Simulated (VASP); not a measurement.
All values below come from PBE GGA with D3 dispersion (zero damping), VASP's PBE PAW potentials (set 64) (plane waves; VASP).

A VASP calculation is set up with these files.

**KPOINTS**
```
Automatic mesh
0
Gamma
5 5 7
0 0 0
```

**INCAR**
```
! general
SYSTEM=MgH2
PREC  =Accurate
ENCUT =520
LREAL =.False.
LASPH =.True.

! electronic loop
EDIFF =1E-6
NELM  =100
ALGO  =Normal

! smearing
ISMEAR=0
SIGMA =0.05

! functional
GGA   =PE
IVDW  =11

! ions
IBRION=2
NSW   =60
ISIF  =3
EDIFFG=-0.02

! output
LWAVE =.False.
LCHARG=.False.
```

### POSCAR
```
MgH2
1
    4.4581829201    -0.0000000000     0.0000000000
   -0.0000000000     4.4581829201     0.0000000000
    0.0000000000     0.0000000000     2.9720062962
Mg H
2 4
Direct
  0.0000000000   0.0000000000   0.0000000000
  0.5000000000   0.5000000000   0.5000000000
  0.3041389169   0.3041389169   0.0000000000
  0.8041389169   0.1958610831   0.5000000000
  0.1958610831   0.8041389169   0.5000000000
  0.6958610831   0.6958610831   0.0000000000
```

POTCAR, in this order: Mg H (PBE.64 set). Program: vasp_std.

Output of the run:

OSZICAR:
```
       N       E                     dE             d eps       ncg     rms          rms(c)
DAV:   1     0.294637985326E+01    0.29464E+01   -0.32486E+03   384   0.769E+02
DAV:   2    -0.182636754277E+02   -0.21210E+02   -0.19718E+02   528   0.828E+01
DAV:   3    -0.188862114471E+02   -0.62254E+00   -0.62254E+00   488   0.204E+01
DAV:   4    -0.188876626554E+02   -0.14512E-02   -0.14512E-02   576   0.102E+00
DAV:   5    -0.188876672824E+02   -0.46270E-05   -0.46270E-05   488   0.416E-02    0.662E+00
DAV:   6    -0.179617457164E+02    0.92592E+00   -0.70754E-01   424   0.511E+00    0.342E+00
DAV:   7    -0.176315336621E+02    0.33021E+00   -0.97268E-01   384   0.649E+00    0.491E-01
DAV:   8    -0.176400791138E+02   -0.85455E-02   -0.19016E-02   448   0.109E+00    0.964E-02
DAV:   9    -0.176399160655E+02    0.16305E-03   -0.76556E-04   560   0.202E-01    0.190E-02
DAV:  10    -0.176399340149E+02   -0.17949E-04   -0.38000E-05   456   0.542E-02    0.980E-03
DAV:  11    -0.176399327591E+02    0.12557E-05   -0.55616E-06   512   0.128E-02    0.177E-03
DAV:  12    -0.176399327632E+02   -0.40899E-08   -0.17263E-07   240   0.346E-03
   1 F= -.18391827E+02 E0= -.18391827E+02  d E =-.183918E+02
       N       E                     dE             d eps       ncg     rms          rms(c)
DAV:   1    -0.176395306953E+02    0.40206E-03   -0.31806E-03   480   0.431E-01    0.246E-02
DAV:   2    -0.176395261589E+02    0.45364E-05   -0.22360E-05   432   0.411E-02    0.150E-02
DAV:   3    -0.176395235774E+02    0.25815E-05   -0.11489E-05   480   0.200E-02    0.161E-03
DAV:   4    -0.176395236248E+02   -0.47432E-07   -0.20013E-07   192   0.379E-03
   2 F= -.18392194E+02 E0= -.18392194E+02  d E =-.367104E-03
```

### OUTCAR
```
------------------------ aborting loop because EDIFF is reached ----------------------------------------
 Edisp (eV)   -0.75267
  FORCE on cell =-STRESS in cart. coord.  units (eV):
  Direction    XX          YY          ZZ          XY          YZ          ZX
  --------------------------------------------------------------------------------------
  Total      -0.09643    -0.09643     0.09208    -0.00000     0.00000     0.00000
  in kB      -2.61822    -2.61822     2.50025    -0.00000     0.00000     0.00000
  external pressure =       -0.91 kB  Pullay stress =        0.00 kB
  volume of cell :       59.01
      direct lattice vectors                 reciprocal lattice vectors
     4.453591294  0.000000000  0.000000000     0.224537892 -0.000000000  0.000000000
     0.000000000  4.453591294  0.000000000     0.000000000  0.224537892  0.000000000
     0.000000000  0.000000000  2.975037313     0.000000000  0.000000000  0.336130238
 POSITION                                       TOTAL-FORCE (eV/Angst)
 -----------------------------------------------------------------------------------
      0.00000      0.00000      0.00000         0.000000      0.000000     -0.000000
      2.22680      2.22680      1.48752        -0.000000      0.000000     -0.000000
      1.35408      1.35408      2.97504        -0.004719     -0.004719     -0.000000
      3.58087      0.87272      1.48752        -0.004719      0.004719     -0.000000
      0.87272      3.58087      1.48752         0.004719     -0.004719     -0.000000
      3.09951      3.09951      0.00000         0.004719      0.004719      0.000000
 -----------------------------------------------------------------------------------
    total drift:                                0.000000      0.000000      0.000000
  FREE ENERGIE OF THE ION-ELECTRON SYSTEM (eV)
  ---------------------------------------------------
  free  energy   TOTEN  =       -18.3921943379 eV

  energy  without entropy=      -18.3921943379  energy(sigma->0) =      -18.39219434

 reached required accuracy - stopping structural energy minimisation
```
(Selected blocks of OUTCAR.)

CONTCAR:
```
MgH2
   1.00000000000000
     4.4535912938097919    0.0000000000000000    0.0000000000000000
     0.0000000000000000    4.4535912938097919    0.0000000000000000
     0.0000000000000000    0.0000000000000000    2.9750373134479418
  Mg              H
     2     4
Direct
     0.0000000000000000    0.0000000000000000    0.0000000000000000
     0.5000000000000000    0.5000000000000000    0.5000000000000000
     0.3040415763708986    0.3040415763708986    1.0000000000000000
     0.8040415763708987    0.1959584236291014    0.5000000000000000
     0.1959584236291014    0.8040415763708987    0.5000000000000000
     0.6959584236291013    0.6959584236291013    0.0000000000000000
```

File OUTCAR:
```
 val. band max:       -0.4756776955   @ k =   0.2000   0.0000   0.0000

 cond. band min:       3.5323981354   @ k =   0.4000   0.4000   0.4286


 Fermi energy:        -0.2460602452

 k-point     1 :       0.0000    0.0000    0.0000
  band No.  band energies     occupation
      1      -7.0518      2.00000
      2      -1.9303      2.00000
      3      -1.9303      2.00000
      4      -0.8550      2.00000
      5       4.2673      0.00000
      6       4.7233      0.00000
      7       8.9306      0.00000
      8       8.9306      0.00000

 k-point     2 :       0.2000    0.0000    0.0000
  band No.  band energies     occupation
      1      -6.7796      2.00000
      2      -3.1016      2.00000
      3      -1.7496      2.00000
      4      -0.4757      2.00000
      5       4.3742      0.00000
      6       5.5337      0.00000
      7       7.3305      0.00000
      8       9.6007      0.00000

 k-point     3 :       0.4000    0.0000    0.0000
  band No.  band energies     occupation
      1      -5.9772      2.00000
      2      -4.6984      2.00000
      3      -1.2607      2.00000
      4      -0.6780      2.00000
      5       4.5637      0.00000
      6       5.6076      0.00000
      7       8.2069      0.00000
      8      10.8944      0.00000

 k-point     4 :       0.2000    0.2000    0.0000
  band No.  band energies     occupation
      1      -6.5111      2.00000
      2      -3.1680      2.00000
      3      -2.4986      2.00000
      4      -0.5176      2.00000
      5       5.0285      0.00000
      6       5.7585      0.00000
      7       7.7869      0.00000
      8       9.5092      0.00000

 k-point     5 :       0.4000    0.2000    0.0000
  band No.  band energies     occupation
      1      -5.7217      2.00000
      2      -4.4800      2.00000
      3      -2.1120      2.00000
      4      -1.2452      2.00000
      5       5.5726      0.00000
      6       6.5101      0.00000
      7       8.5307      0.00000
...
```

The compound is MgH2 in the rutile structure. This run relaxes it. Symmetry was kept, so distortions that lower it aren't found. The start is the result of an earlier pass. The band edges printed are only those on the 5×5×7 mesh, which has no points on the zone boundary, so the gap between them is wider than the true gap at this level.
